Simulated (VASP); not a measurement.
# AgF (F-43m) in VASP: settings compared, part 2 of 2

VASP 6.6.1. Earlier steps stand in the parts before.

**4. Single point, PBEsol**

INCAR reads:

```
SYSTEM = AgF
PREC     = Accurate       ! precision mode
ENCUT    = 600            ! plane-wave cutoff, eV
EDIFF    = 1E-6           ! SCF threshold, eV
ISMEAR   = -1             ! smearing method
SIGMA    = 0.02           ! smearing width, eV
LREAL    = .FALSE.        ! projectors in reciprocal space
LASPH    = .TRUE.         ! aspherical terms in the spheres
NELM     = 120            ! most SCF steps
ALGO     = Normal         ! electronic algorithm
ISIF     = 2              ! what is computed and relaxed
LWAVE    = .FALSE.        ! write WAVECAR
LCHARG   = .FALSE.        ! write CHGCAR
GGA      = PS             ! functional
ISYM     = 0            
NBANDS   = 16             ! bands
GGA_COMPAT= .FALSE.
```

KPOINTS reads:

```
Automatic mesh
0
G
  6 6 6
  0 0 0
```

POSCAR reads:

```
AgF
1.0
    0.0000000000      2.6741814776      2.6741814776
    2.6741814776      0.0000000000      2.6741814776
    2.6741814776      2.6741814776      0.0000000000
Ag F
1 1
Direct
    0.0000000000      0.0000000000      0.0000000000
    0.2500000000      0.2500000000      0.2500000000
```

Potentials or basis: VASP PAW PBE potentials, release 64 (Ag, F).

The run is started by

```sh
> cat potpaw_PBE.64/Ag/POTCAR potpaw_PBE.64/F/POTCAR > POTCAR
> mpirun -np 1 vasp_std > vasp.out
```

OUTCAR:

```text
SYSTEM = AgF
   PREC = Accurate
   ENCUT = 600
   EDIFF = 1E-6
   ISMEAR = -1
   LREAL = .FALSE.
   LASPH = .TRUE.
   NELM = 120
   ISIF = 2
   GGA = PS
   ISYM = 0

 ion  position               nearest neighbor table
   1  0.000  0.000  0.000-   2 2.32   2 2.32   2 2.32   2 2.32
   2  0.250  0.250  0.250-   1 2.32   1 2.32   1 2.32   1 2.32

IMPORTANT INFORMATION: All symmetrisations will be switched off!
NOSYMM: (Re-)initialisation of all symmetry stuff for point group C_1.

----------------------------------------------------------------------------------------

                                     Primitive cell

  volume of cell :      38.2475

  direct lattice vectors                    reciprocal lattice vectors
     0.000000000  2.674181478  2.674181478    -0.186973100  0.186973100  0.186973100
     2.674181478  0.000000000  2.674181478     0.186973100 -0.186973100  0.186973100
     2.674181478  2.674181478  0.000000000     0.186973100  0.186973100 -0.186973100

  length of vectors
     3.781863714  3.781863714  3.781863714     0.323846908  0.323846908  0.323846908

  position of ions in fractional coordinates (direct lattice)
     0.000000000  0.000000000  0.000000000
     0.250000000  0.250000000  0.250000000

  ion indices of the primitive-cell ions
[... 125 lines left out ...]
 cond. band min:       1.8988387677   @ k =   0.1667   0.0000   0.0000
 fundamental gap:      0.7779526964
 Fermi energy:         1.1452969797

 k-point     1 :       0.0000    0.0000    0.0000
  band No.  band energies     occupation
      1     -20.7483      2.00000
      2      -3.2668      2.00000
      3      -3.2668      2.00000
      4      -3.2668      2.00000
      5      -0.2586      2.00000
      6      -0.2586      2.00000
[... 433 lines left out ...]
      3      -3.0849      2.00000
      4      -3.0643      2.00000
      5      -0.4024      2.00000
      6      -0.1616      2.00000
[... 8 lines left out ...]
     15      19.2223      0.00000
     16      20.3102      0.00000

 [... further k-points ...]

------------------------ aborting loop because EDIFF is reached ----------------------------------------

  FORCE on cell =-STRESS in cart. coord.  units (eV):
  Direction    XX          YY          ZZ          XY          YZ          ZX
  --------------------------------------------------------------------------------------
  -------------------------------------------------------------------------------------
  Total       -0.2370331     -0.2370352     -0.2370361      0.0000095      0.0000107      0.0000086
  in kB       -9.9292620     -9.9293480     -9.9293888      0.0003989      0.0004466      0.0003583
  external PRESSURE =      -9.9293329 kB  Pullay stress =       0.0000000 kB

 VOLUME and BASIS-vectors are now :
 -----------------------------------------------------------------------------
  energy-cutoff  :      600.00
  volume of cell :       38.25
      direct lattice vectors                 reciprocal lattice vectors
     0.000000000  2.674181478  2.674181478    -0.186973100  0.186973100  0.186973100
     2.674181478  0.000000000  2.674181478     0.186973100 -0.186973100  0.186973100
     2.674181478  2.674181478  0.000000000     0.186973100  0.186973100 -0.186973100

 POSITION                                       TOTAL-FORCE (eV/Angst)
 -----------------------------------------------------------------------------------
      0.00000      0.00000      0.00000        -0.000001     -0.000002     -0.000000
      1.33709      1.33709      1.33709         0.000001      0.000002      0.000000
 -----------------------------------------------------------------------------------
    total drift:                               -0.000002      0.000002     -0.000004

  FREE ENERGIE OF THE ION-ELECTRON SYSTEM (eV)
  ---------------------------------------------------
  free  energy   TOTEN  =        -6.7255943515 eV

  energy  without entropy=       -6.7249855145  energy(sigma->0) =       -6.72528993
```

stdout:

```text
POSCAR found type information on POSCAR AgF
 POSCAR found :  2 types and       2 ions
 scaLAPACK will be used
 -----------------------------------------------------------------------------
|                                                                             |
|                                                                             |
|     You enforced a specific xc type in the INCAR file but a different       |
|     I HOPE YOU KNOW WHAT YOU ARE DOING!                                     |
|                                                                             |
 -----------------------------------------------------------------------------

 LDA part: xc-table for (Slater+PW92), standard interpolation
 POSCAR, INCAR and KPOINTS ok, starting setup
 FFT: planning ... GRIDC
 FFT: planning ... GRID_SOFT
 FFT: planning ... GRID
 WAVECAR not read
 entering main loop
```

It took 82 s on 1 thread of Intel Xeon (Emerald Rapids), shared host; peak memory 0.23 GiB.

Results:

```
Free energy            : -6.7256 eV
Pressure               : -1.0 GPa
Band gap on the k mesh : zero (filled and empty bands touch)
```

Caveat: the structure was generated, so it needn't be the stable form of AgF; semilocal functionals underestimate gaps, and a narrow one can read as zero; the PAW data sets were made with another functional, which shifts forces and pressure a little.

**5. Single point, PBEsol, collinear spin, zero start**

INCAR reads:

```
ALGO = Normal ; EDIFF = 1E-6
ENCUT = 600 ; GGA = PS
GGA_COMPAT = False ; ISIF = 2
ISMEAR = -1 ; ISPIN = 2
LASPH = True ; LCHARG = False
LMAXMIX = 4 ; LORBIT = 11
LREAL = False ; LWAVE = False
MAGMOM = 0 0 ; NBANDS = 20
NELM = 200 ; PREC = Accurate
SIGMA = 0.02
```

KPOINTS reads:

```
k-points
0
Gamma
  6 6 6
```

POSCAR is that of step 4.

Potentials or basis: VASP PAW PBE potentials, release 64 (Ag, F).

The run is started by

```sh
> cat potpaw_PBE.64/Ag/POTCAR potpaw_PBE.64/F/POTCAR > POTCAR
> mpirun -np 1 vasp_std > vasp.out
```

OUTCAR:

```text
EDIFF = 1E-6
   ENCUT = 600
   GGA = PS
   ISIF = 2
   ISMEAR = -1
   ISPIN = 2
   LASPH = True
   LORBIT = 11
   LREAL = False
   NELM = 200
   PREC = Accurate

 ion  position               nearest neighbor table
   1  0.000  0.000  0.000-   2 2.32   2 2.32   2 2.32   2 2.32
   2  0.250  0.250  0.250-   1 2.32   1 2.32   1 2.32   1 2.32

  LATTYP: Found a face centered cubic cell.
 ALAT       =     5.3483629552

  Lattice vectors:

 A1 = (   0.0000000000,   2.6741814776,   2.6741814776)
[... 938 lines left out ...]
  in kB       -9.9285528     -9.9285528     -9.9285528     -0.0000000     -0.0000000      0.0000000
  external PRESSURE =      -9.9285528 kB  Pullay stress =       0.0000000 kB

 VOLUME and BASIS-vectors are now :
 -----------------------------------------------------------------------------
  energy-cutoff  :      600.00
  volume of cell :       38.25
      direct lattice vectors                 reciprocal lattice vectors
     0.000000000  2.674181478  2.674181478    -0.186973100  0.186973100  0.186973100
     2.674181478  0.000000000  2.674181478     0.186973100 -0.186973100  0.186973100
     2.674181478  2.674181478  0.000000000     0.186973100  0.186973100 -0.186973100

 POSITION                                       TOTAL-FORCE (eV/Angst)
 -----------------------------------------------------------------------------------
      0.00000      0.00000      0.00000        -0.000000     -0.000000     -0.000000
      1.33709      1.33709      1.33709         0.000000      0.000000      0.000000
 -----------------------------------------------------------------------------------
    total drift:                               -0.000000     -0.000000     -0.000000

  FREE ENERGIE OF THE ION-ELECTRON SYSTEM (eV)
  ---------------------------------------------------
  free  energy   TOTEN  =        -6.7255944364 eV

  energy  without entropy=       -6.7249855326  energy(sigma->0) =       -6.72528998

 total charge

# of ion       s       p       d       tot
------------------------------------------
    1        0.159   0.135   9.392   9.685
    2        1.731   4.280   0.000   6.010
--------------------------------------------------
tot          1.889   4.414   9.392  15.695

 magnetization (x)

# of ion       s       p       d       tot
------------------------------------------
    1        0.000   0.000  -0.000   0.000
    2        0.000   0.000   0.000   0.000
--------------------------------------------------
tot          0.000   0.000  -0.000   0.000
```

stdout:

```text
POSCAR found type information on POSCAR AgF
 POSCAR found :  2 types and       2 ions
 scaLAPACK will be used
 -----------------------------------------------------------------------------
|                                                                             |
|                                                                             |
|     You enforced a specific xc type in the INCAR file but a different       |
|     I HOPE YOU KNOW WHAT YOU ARE DOING!                                     |
|                                                                             |
 -----------------------------------------------------------------------------

 LDA part: xc-table for (Slater+PW92), standard interpolation
 POSCAR, INCAR and KPOINTS ok, starting setup
 FFT: planning ... GRIDC
 FFT: planning ... GRID_SOFT
 FFT: planning ... GRID
 WAVECAR not read
 entering main loop
```

It took 20 s on 1 thread of Intel Xeon 8481C, shared host; peak memory 0.2 GiB.

What came out:

```
Free energy                                           : -6.7256 eV
Pressure                                              : -1.0 GPa
Band gap on the k mesh                                : zero (filled and empty bands touch)
Net moment                                            : 0.00 μB per cell
Valence electrons inside the program's atomic spheres : Ag 9.69; F 6.01
```

Caveat: the structure was generated, so it needn't be the stable form of AgF; semilocal functionals underestimate gaps, and a narrow one can read as zero; the PAW data sets were made with another functional, which shifts forces and pressure a little.

**6. Summary**

| level | potentials or basis | spin | smearing | gap on the mesh (eV) | pressure (GPa) |
| --- | --- | --- | --- | --- | --- |
| PBEsol | VASP PAW PBE potentials, release 64 (Ag, F) | off | fermi-dirac 0.5 eV | 0.07 | -1.5 |
| LDA | VASP PAW LDA potentials, release 64 (Ag, F) | off | fermi-dirac 0.02 eV | none | -4.5 |
| PBEsol | VASP PAW PBE potentials, release 64 (Ag, F) | off | fermi-dirac 0.02 eV | none | -1.0 |
| PBEsol | VASP PAW PBE potentials, release 64 (Ag, F) | collinear, zero start | fermi-dirac 0.02 eV | none | -1.0 |

Alike in all rows: task single point; cell as given; k mesh 6 × 6 × 6; cutoff (eV) 600.

Caveats: the structure was generated, so it needn't be the stable form of AgF; semilocal functionals underestimate gaps, and a narrow one can read as zero; the PAW data sets were made with another functional, which shifts forces and pressure a little (at least some runs); the smearing spreads over this small gap (at least some runs); so wide a smearing shifts energies and pressures (at least some runs); the cell stands under tension (at least some runs).

Absolute energies hang on the potentials; compare differences alone.

The gap in the log of VASP goes by the Fermi energy; the results here count the filled bands.